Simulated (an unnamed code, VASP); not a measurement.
# GaAs: VASP beside the unnamed code, part 2 of 2

Aim: how closely do two programs agree when they are given the same cell, functional and k mesh? The cell is generated by rule, not measured, and may not be a known phase. Of the first pair: The structure shown is the start of the unnamed-code relaxation below; VASP solves that cell, so the two are compared at the walk's first step.

VASP 6.6.1 and the unnamed code.

So far: The structure; the unnamed code: relaxation, r2SCAN; VASP: single point, r2SCAN, start cell, pair 1.

### Step 3. VASP: single point, r2SCAN, start cell, pair 1 (continued)

Level of this step: r2SCAN; plane waves and PAW (Ga_d, As); invented cell (VASP).

Numbers of over 12 decimals in the logs are rounded to 6 here.

OUTCAR, selected parts (step 3):

```text
ion  position               nearest neighbor table
   1  0.000  0.000  0.000-   6 2.49   6 2.49   6 2.49   4 2.49
   2  0.333  0.667  0.333-   4 2.49   4 2.49   4 2.49   5 2.49
   3  0.667  0.333  0.667-   5 2.49   5 2.49   5 2.49   6 2.49
   4  0.000  0.000  0.250-   2 2.49   2 2.49   2 2.49   1 2.49
   5  0.333  0.667  0.583-   3 2.49   3 2.49   3 2.49   2 2.49
   6  0.667  0.333  0.917-   1 2.49   1 2.49   1 2.49   3 2.49

  LATTYP: Found a hexagonal cell.
 ALAT       =     4.0590000000
 C/A-ratio  =     2.4565314117

 Subroutine GETGRP returns: Found  6 space group operations
 (whereof  6 operations were pure point group operations)

The static configuration has the point symmetry C_3v.

 Found     24 irreducible k-points:

   k-points           NKPTS =     24   k-points in BZ     NKDIM =     24   number of bands    NBANDS=     33

   dimension x,y,z NGX =    28 NGY =   28 NGZ =   70
   dimension x,y,z NGXF=    56 NGYF=   56 NGZF=  140

   ENCUT  =  440.0 eV  32.34 Ry    5.69 a.u.   6.94  6.94 17.05*2*pi/ulx,y,z

   NELECT =      54.0000    total number of electrons

 k-points in reciprocal lattice and weights: Automatic mesh
   0.00000000  0.00000000  0.00000000       0.007
   0.16666667 -0.00000000  0.00000000       0.042
   0.33333333  0.00000000  0.00000000       0.042
   0.50000000  0.00000000  0.00000000       0.021
   0.16666667  0.16666667  0.00000000       0.042
   0.33333333  0.16666667  0.00000000       0.083
   0.33333333  0.33333333  0.00000000       0.014
   0.00000000  0.00000000  0.25000000       0.014
   0.16666667 -0.00000000  0.25000000       0.042
[...]
0.33333333  0.16666667  0.50000000       0.083
   0.33333333  0.33333333  0.50000000       0.014

 average (electrostatic) potential at core
       1 -71.6511       2 -71.6510       3 -71.6512       4 -55.3208       5 -55.3208
       6 -55.3208

 E-fermi :   3.5427

 k-point     1 :       0.0000    0.0000    0.0000
  band No.  band energies     occupation
    ...
     23       2.3487      2.00000
     24       2.3487      2.00000
     25       3.2308      2.00000
     26       3.2389      2.00000
     27       3.2389      2.00000
     28       3.8464      0.00000
     29       4.6811      0.00000
     30       4.6813      0.00000
     31       7.2353      0.00000
     32       7.2740      0.00000
    ...

 k-point     2 :       0.1667   -0.0000    0.0000
  band No.  band energies     occupation
    ...
     23       1.1579      2.00000
     24       1.6478      2.00000
     25       2.2951      2.00000
     26       2.7188      2.00000
     27       2.8447      2.00000
     28       5.2844      0.00000
     29       5.9123      0.00000
     30       6.0118      0.00000
     31       7.2036      0.00000
     32       7.6670      0.00000
    ...

 k-point     3 :       0.3333    0.0000    0.0000
  band No.  band energies     occupation
    ...
     23       0.4750      2.00000
     24       0.9200      2.00000
     25       1.8286      2.00000
     26       1.8378      2.00000
     27       1.9758      2.00000
     28       5.3451      0.00000
     29       5.6286      0.00000
     30       6.0644      0.00000
     31       6.2546      0.00000
     32       7.5730      0.00000
    ...

  Total       -2.3194619     -2.3194618     -2.7795437      0.0000000      0.0000000      0.0000000
  in kB      -26.1208758    -26.1208741    -31.3021374      0.0000000      0.0000000      0.0000000
  external PRESSURE =     -27.8479624 kB  Pullay stress =       0.0000000 kB

  energy-cutoff  :      440.00
  volume of cell :      142.27
      direct lattice vectors                 reciprocal lattice vectors
     4.059000000  0.000000000  0.000000000     0.246366100  0.142239539  0.000000000
    -2.029500000  3.515197000  0.000000000     0.000000000  0.284479078  0.000000000
     0.000000000  0.000000000  9.971061000     0.000000000  0.000000000  0.100290230

 POSITION                                       TOTAL-FORCE (eV/Angst)
 -----------------------------------------------------------------------------------
      0.00000      0.00000      0.00000        -0.000000      0.000000      0.018485
     -0.00000      2.34346      3.32369        -0.000000     -0.000000      0.018485
      2.02950      1.17173      6.64737        -0.000000      0.000000      0.018485
      0.00000      0.00000      2.49277         0.000000     -0.000000     -0.018485
     -0.00000      2.34346      5.81645         0.000000      0.000000     -0.018485
      2.02950      1.17173      9.14014         0.000000      0.000000     -0.018485
 -----------------------------------------------------------------------------------
    total drift:                                0.000008      0.000005      0.024928

  FREE ENERGIE OF THE ION-ELECTRON SYSTEM (eV)
  ---------------------------------------------------
  free  energy   TOTEN  =       -81.0859977571 eV

  energy  without entropy=      -81.0859977571  energy(sigma->0) =      -81.08599776

 total charge
# of ion       s       p       d       tot
------------------------------------------
    1        0.846   0.749   9.990  11.585
    2        0.846   0.749   9.990  11.585
    3        0.846   0.749   9.990  11.585
    4        1.206   1.606   0.029   2.841
    5        1.206   1.606   0.029   2.841
    6        1.206   1.606   0.029   2.841
--------------------------------------------------
tot          6.157   7.064  30.058  43.279

[... 3 further parts left out ...]
```

The run ends at a pressure of -2.78 GPa, with forces up to 0.018 eV/Å.

### Step 4. Differences

Known differences besides the potentials themselves: VASP keeps PBE cores, the unnamed code makes them for the functional; fixed occupations in the unnamed code, narrow Gaussian smearing in VASP; the data sets hold 84 valence electrons in the unnamed code (on its default PAW (the set named soft_2) files) and 54 in VASP; the cutoff is 500 eV in the unnamed code and 440 eV in VASP. Total energies have different zeros and are not compared.

The largest component of a force difference here is 4 meV/Å.

### Step 5. The unnamed code: relaxation, r2SCAN

This run makes the geometry at which the two programs are then compared. The cell compared in this pair holds 139.21 Å³, against 142.27 Å³ for the pair before.

The structure compared here is the end of the unnamed-code relaxation.

This is the run of step 2 again, met here at its other cell.

### Step 6. VASP: single point, r2SCAN, cell relaxed in part, pair 2

The same cell, functional and mesh now go to VASP, with its own data sets.

File INCAR:

```
SYSTEM = GaAs
PREC = Accurate
ENCUT = 550
EDIFF = 1E-06
NELM = 120
ISMEAR = 0
SIGMA = 0.01
LREAL = .FALSE.
ALGO = Normal
METAGGA = R2SCAN
LASPH = .TRUE.
NBANDS = 33
LORBIT = 11
LWAVE = .FALSE.
LCHARG = .FALSE.
ISIF = 2
GGA_COMPAT = .FALSE.
EFERMI = MIDGAP
LMIXTAU = .TRUE.
KPAR = 2
```

File POSCAR:

```
GaAs
1.0
    4.0590000000      0.0000000000      0.0000000000
   -2.0295000000      3.5151971140      0.0000000000
    0.0000000000      0.0000000000      9.7569231104
Ga As
3 3
Direct
    1.0000000000      0.0000000000      0.9991816938
    0.3333333333      0.6666666667      0.3325150272
    0.6666666667      0.3333333333      0.6658483605
    1.0000000000      0.0000000000      0.2508183062
    0.3333333333      0.6666666667      0.5841516395
    0.6666666667      0.3333333333      0.9174849728
```

File KPOINTS:

```
Automatic mesh
0
Gamma
6 6 4
0 0 0
```

The projector-augmented-wave data sets are Ga_d and As (PBE family, release 64).

Run with:

```console
$ mpirun -np 2 vasp_std
```

Log:

```text
[banner, memory and clock lines left out]
running    2 mpi-ranks, on    1 nodes
[...]
[... a notice as in an earlier step ...]

 LDA part: xc-table for (None), standard interpolation
 POSCAR, INCAR and KPOINTS ok, starting setup
[...]
entering main loop
       N       E                     dE             d eps       ncg     rms          rms(c)
DAV:   1     0.378531046674E+03    0.37853E+03   -0.27119E+04  1608   0.244E+03
DAV:   2    -0.226672300144E+02   -0.40120E+03   -0.39233E+03  1648   0.568E+02
DAV:   3    -0.844708016590E+02   -0.61804E+02   -0.60623E+02  1870   0.164E+02
DAV:   4    -0.873244502182E+02   -0.28536E+01   -0.28427E+01  1960   0.359E+01
[...]
DAV:  20    -0.811190090223E+02   -0.16462E-04   -0.22339E-05  1500   0.303E-02    0.373E-03
DAV:  21    -0.811190277661E+02   -0.18744E-04   -0.13627E-05  1523   0.228E-02    0.569E-03
DAV:  22    -0.811190286607E+02   -0.89467E-06   -0.78675E-07  1181   0.880E-03
   1 F= -.81119029E+02 E0= -.81119029E+02  d E =0.000000E+00
```

Hardware: 2 MPI ranks of Intel Xeon Platinum 8259CL at 2.50GHz (Skylake/Cascade Lake), shared host.

OUTCAR, selected parts (step 6):

```text
  Total       -1.7223697     -1.7223697      0.0340255      0.0000000      0.0000000      0.0000000
  in kB      -19.8223597    -19.8223597      0.3915918      0.0000000      0.0000000      0.0000000
  external PRESSURE =     -13.0843758 kB  Pullay stress =       0.0000000 kB

 POSITION                                       TOTAL-FORCE (eV/Angst)
 -----------------------------------------------------------------------------------
      0.00000      0.00000      9.74894        -0.000000      0.000000      0.001623
     -0.00000      2.34346      3.24432        -0.000000      0.000000      0.001623
      2.02950      1.17173      6.49663         0.000000      0.000000      0.001623
      0.00000      0.00000      2.44721         0.000000     -0.000000     -0.001623
     -0.00000      2.34346      5.69952         0.000000     -0.000000     -0.001623
      2.02950      1.17173      8.95183         0.000000     -0.000000     -0.001623
 -----------------------------------------------------------------------------------
    total drift:                                0.000002     -0.000001      0.007628

  FREE ENERGIE OF THE ION-ELECTRON SYSTEM (eV)
  ---------------------------------------------------
  free  energy   TOTEN  =       -81.1190286607 eV

  energy  without entropy=      -81.1190286607  energy(sigma->0) =      -81.11902866

[... 1 part as in an earlier step ...]

[... 2 further parts left out ...]
[key lines of the parts left out:]
E-fermi :   3.8620
```

The run ends at a pressure of -1.31 GPa, with forces up to 0.0016 eV/Å.

### Step 7. Comparison

What differs besides the data sets and the points named for the pairs above, as far as they apply: the data sets hold 84 valence electrons in the unnamed code (on its default PAW (the set named soft_2) files) and 54 in VASP; the cutoff is 500 eV in the unnamed code and 550 eV in VASP; the unnamed code's pressure holds a Pulay correction, VASP's none. Total energies have different zeros and are not compared.

The two programs side by side:

```csv
quantity,unnamed code,VASP,difference
pressure (GPa),-1.37,-1.31,-0.06
gap on the k mesh (eV),0.708,0.688,+0.020
```

A gap on the mesh is an upper bound, since the band edges may lie between its points.

### Step 8. Summary of results

```
r.m.s. force difference (single point, r2SCAN, start cell, pair 1)                   : 2.5 meV/Å
difference in gap on the k mesh (single point, r2SCAN, cell relaxed in part, pair 2) : 0.020 eV
```

In words: The difference in gap on the k mesh is 0.020 eV (single point, r2SCAN, cell relaxed in part, pair 2), within the 0.08 eV picked in this series as the mark of a large difference. The data sets hold unlike numbers of valence electrons (84 in the unnamed code and 54 in VASP), so part of the differences may come from the potentials. Such differences can come from data sets, numerical settings and the points named under the comparisons, not from the functional's error against experiment.

[Lines on the potential files, build, host, timing and source positions are cut from VASP's logs without a mark.]

[Logs are printed without paths, hosts, clocks, repeated set-up lines and the standing remarks that a program may print on its own settings, such as how far it seeks lower states.]

[Hosts, paths, dates, database ids (printed as entryN), source tags and the programs' standing remarks are cut or masked in the printed files.]

[VASP runs that did not converge can be left out without a line of their own.]
